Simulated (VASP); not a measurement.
# CdTe (F-43m) under biaxial strain in the (001) plane

Strain engineering needs slopes: what does biaxial strain in the (001) plane do to the lattice and the band edges of CdTe?

Calculated with VASP 6.6.1; LDA; plane waves and PAW (Cd, Te), in the first sound run; inputs show where later runs differ.

Report form: the programs' logs are mostly left out.

## 1. Set-up

It takes space group F-43m (No. 216, cubic). The conventional cell has a = 6.481 Å, b = 6.481 Å, c = 6.481 Å, α = 90.00°, β = 90.00°, γ = 90.00°. Nearest to Cd lie 4 Te at 2.81 Å. Nearest to Te lie 4 Cd at 2.81 Å. Farther neighbours and most contacts between anions are not listed.

Structure file:

```xyz
2
Lattice="0.0000 3.2405 3.2405 3.2405 0.0000 3.2405 3.2405 3.2405 0.0000" Properties=species:S:1:pos:R:3 pbc="T T T"
Cd    0.0000    0.0000    0.0000
Te    1.6202    1.6202    1.6202
```

## 2. Relax the crystal, LDA

The series starts from the cell that this level prefers, so that zero strain is near zero stress.

This step took 2 runs in a row; the last is shown.

Level: LDA; plane waves and PAW (Cd, Te).

INCAR

```
SYSTEM = CdTe
PREC = Accurate
ENCUT = 450
EDIFF = 1E-07
NELM = 120
ISMEAR = 0
SIGMA = 0.02
LREAL = .FALSE.
ALGO = Normal
GGA = CA
NBANDS = 15
LASPH = .TRUE.
LORBIT = 11
LWAVE = .FALSE.
LCHARG = .FALSE.
KPAR = 16
IBRION = 2
NSW = 40
ISIF = 3
EDIFFG = -0.005
POTIM = 0.4
```

POSCAR

```
CdTe
1.0
    0.0000000000      3.2089821091      3.2089821091
    3.2089821091      0.0000000000      3.2089821091
    3.2089821091      3.2089821091      0.0000000000
Cd Te
1 1
Direct
    0.0000000000      0.0000000000      0.0000000000
    0.2500000000      0.2500000000      0.2500000000
```

KPOINTS

```
Automatic mesh
0
Gamma
8 8 8
0 0 0
```

The projector-augmented-wave data sets are Cd and Te (LDA family, release 64).

On the command line:

```bash
$ mpirun -np 16 vasp_std
```

The job ended after 7.8 s (16 MPI ranks of Intel Xeon Platinum 8259CL at 2.50GHz (Skylake/Cascade Lake), shared host; peak memory 3 GiB).

Read from the output:

```
energy(sigma→0) of the program : -6.0506 eV
stress, compression positive   : xx, yy, zz 0.01, 0.01, 0.01 GPa
volume                         : 66.032 Å³
ionic steps                    : 2
```

## 3. Strain along the normal, LDA

One member in full: the plane is strained by 1.5 %, and the strain along the normal is moved by secant steps until the normal stress is under 0.012 GPa or five steps are spent; the atoms relax at each step.

This step took 2 runs, each at a new trial strain with the atoms of the one before; the last is shown.

Level: LDA; plane waves and PAW (Cd, Te); cell typed or built by script.

INCAR, as its differences from that of step 2:

```diff
@@ -15,7 +15,7 @@
 LCHARG = .FALSE.
-KPAR = 16
-IBRION = 2
-NSW = 40
-ISIF = 3
-EDIFFG = -0.005
-POTIM = 0.4
+KPAR = 4
+IBRION = 1
+NSW = 25
+ISIF = 2
+EDIFFG = -0.004
+POTIM = 0.3
```

POSCAR

```
CdTe
1.0
    0.0000000000      3.2561801810      3.1416860160
    3.2561801810      0.0000000000      3.1416860160
    3.2561801810      3.2561801810      0.0000000000
Cd Te
1 1
Direct
    0.0000000000      0.0000000000      0.0000000000
    0.2500000000      0.2500000000      0.2500000000
```

KPOINTS is that of step 2.

On the command line:

```bash
$ mpirun -np 4 vasp_std
```

It took 13 s on 4 MPI ranks; peak memory 0.71 GiB; 37 s of CPU time.

Read from the output:

* energy(sigma→0) of the program: -6.0471 eV
* stress, compression positive: xx, yy, zz -0.63, -0.63, -0.01 GPa
* ionic steps: 1

## 4. Band edges, HSE06

Short lines in KPOINTS_OPT sample the zone centre along and across the axis, for masses, and the other valleys.

Level: HSE06; plane waves and PAW (Cd, Te); cell typed or built by script.

INCAR

```
SYSTEM = CdTe
PREC = Accurate
ENCUT = 450
EDIFF = 1E-06
NELM = 100
ISMEAR = 0
SIGMA = 0.02
LREAL = .FALSE.
ALGO = Normal
LHFCALC = .TRUE.
AEXX = 0.25
GGA = PE
HFSCREEN = 0.2
LASPH = .TRUE.
NBANDS = 14
PRECFOCK = Fast
LWAVE = .FALSE.
LCHARG = .FALSE.
KPAR = 4
```

POSCAR is that of step 3.

KPOINTS

```
Automatic mesh
0
Gamma
4 4 4
0 0 0
```

KPOINTS_OPT

```
Line mode
6
Line-mode
Reciprocal
  0.00000000   0.00000000   0.00000000
  0.02500074   0.02500074  -0.00000000

  0.00000000   0.00000000   0.00000000
  0.00000000  -0.02591186  -0.02591186

  0.31000000   0.31000000   0.00000000
  0.50000000   0.50000000   0.00000000

  0.00000000   0.31000000   0.31000000
  0.00000000   0.50000000   0.50000000

  0.45000000   0.45000000   0.45000000
  0.50000000   0.50000000   0.50000000

  0.45000000   0.00000000   0.00000000
  0.50000000   0.00000000   0.00000000

  0.42500000   0.42500000   0.00000000
  0.42500000   0.45091186   0.02591186

  0.50000000   0.50000000   0.50000000
  0.48167755   0.51832245   0.50000000
```

On the command line:

```bash
$ mpirun -np 4 vasp_std
```

The job ended after 5.8 min (4 MPI ranks; peak memory 1.2 GiB).

Read from the output:

```
energy(sigma→0) of the program : -5.9961 eV
```

## 5. The table

Hybrid runs start from orbitals of a short LDA run, not shown.

Runs beyond LDA use the data sets made with LDA; this shifts their levels slightly, and their total energies have another zero.

The other members went through these steps as far as the tables show, with the same cutoff and, step by step, the same mesh; 39 runs are not shown. The session took 4.0 core hours (wall time by ranks) on a shared machine.

```csv
in-plane strain (%),strain along the normal (%),"in-plane stress, tension positive (GPa)",energy above the unstrained row (meV/atom),"gap on the mesh, LDA (eV)"
-2.000,2.715,-0.923,4.072,0.621
-1.500,2.044,-0.684,2.321,0.628
-1.000,1.369,-0.450,1.086,0.634
-0.500,0.690,-0.223,0.299,0.640
0,0.000,-0.003,0.000,0.644
0.500,-0.693,0.211,0.155,0.608
1.000,-1.385,0.421,0.725,0.573
1.500,-2.069,0.632,1.746,0.538
2.000,-2.797,0.822,3.172,0.505
```

Slopes at zero strain, from cubics through all rows: strain ratio -1.373, stress over strain 44 GPa. For a cubic crystal strained in (001) the ratio is −2C₁₂/C₁₁.

Band edges at HSE06, counted from the valence-band top at Γ, with one row partly withheld:

```csv
in-plane strain (%),gap (eV),conduction band at Γ (eV),Δ or X valley along z (eV),Δ or X valley along x (eV),L valley along [111] (eV),L valley along [-111] (eV),second valence level below the top (eV),third valence level below the top (eV)
-2.000,1.657,1.658,3.279,3.075,2.612,2.612,0.000,0.185
-1.500,1.665,1.665,3.265,3.114,2.634,2.634,0.000,0.136
-1.000,1.671,1.672,3.253,3.153,2.653,2.653,0.000,0.088
-0.500,1.677,1.677,3.241,3.191,2.668,2.668,0.000,0.043
0,1.681,1.681,3.229,3.229,2.680,2.680,0.000,0.000
0.500,1.643,1.643,3.177,3.225,2.648,2.648,0.041,0.041
1.000,?,?,3.124,3.223,2.615,2.615,0.080,0.080
1.500,1.570,1.570,3.070,3.222,2.581,2.581,0.117,0.117
2.000,1.535,1.535,3.004,3.222,2.546,2.546,0.153,0.153
```

Conduction masses, in electron masses:

```csv
in-plane strain (%),"conduction mass at Γ, along the axis","conduction mass at Γ, across it"
-2.000,0.102,0.102
-1.500,0.103,0.102
-1.000,0.102,0.102
-0.500,0.102,0.102
0,0.102,0.102
0.500,0.101,0.101
1.000,0.100,0.101
1.500,0.100,0.100
2.000,0.100,0.100
```

## 6. A fit to the known rows

The quantity to fit is the conduction level at Γ above the mean of the three top valence levels at HSE06: 1.719, 1.711, 1.701, 1.691, 1.681, 1.671, 1.648, 1.637 eV in the rows shown.

A least-squares parabola through the 8 rows shown, with e the strain in %: E = − 7.61e-4 e² − 0.02069 e + 1.681 (eV), r.m.s. residual 2.5e-4 eV.

For the withheld row, e = 1, the fit gives 1.6597 eV.

## 7. The withheld row

The calculation gives 1.6596 eV, so the prediction is 0.0001 eV too high.

## 8. What came out

```yaml
ratio_of_normal_to_in_plane_strain: -1.373
biaxial_modulus: 44 GPa
gap_of_the_unstrained_cell_hse06: 1.68 eV
slope_at_zero_strain_of_the_conduction_level_at_gamma_above_the_mean_of_the_three_top_valence_levels_hse06: -21 meV per %
error_of_the_predicted_row: 0.1 meV
valence_shear_potential_b_hse06: 1.18 eV
```

As a check, the curvature of the energy gives 44 GPa for the same modulus (energy per volume = M × strain²), 0 % from the slope of the stress. At HSE06 the lowest conduction valley is Γ throughout, and the gap runs between 1.53 and 1.68 eV. Without spin-orbit coupling the three valence levels split by 3|b| times the difference of the strains; the rows within 1 % give |b| = 1.18 eV. Hole masses are left out throughout, since the top bands are degenerate or cross in many series; of conduction masses, those of the Γ, L and (for Si and Ge under (001) strain) Δ valleys are kept where they change by under an eighth between rows. HSE06 ran on a coarser mesh than the semilocal levels. Spin-orbit coupling is left out at HSE06, so the valence splittings there lack it. Δ or X levels are the lowest on their line, refined by a parabola unless they lie at X; the gap is read from all points sampled and can differ from the lowest valley by some meV, or by tens of meV where strain moves the valence top off Γ. Temperature, zero-point motion and excitons are left out.

[Lines on the potential files, build, host, timing and source positions are cut from VASP's logs without a mark.]

[Logs are printed without paths, hosts, clocks, repeated set-up lines and the standing remarks that a program may print on its own settings, such as how far it seeks lower states.]

[Hosts, paths, dates, database ids (printed as entryN), source tags and the programs' standing remarks are cut or masked in the printed files.]

[In band tables of VASP the shares of atoms and orbitals are scaled to a sum of 1 inside the atoms' spheres.]
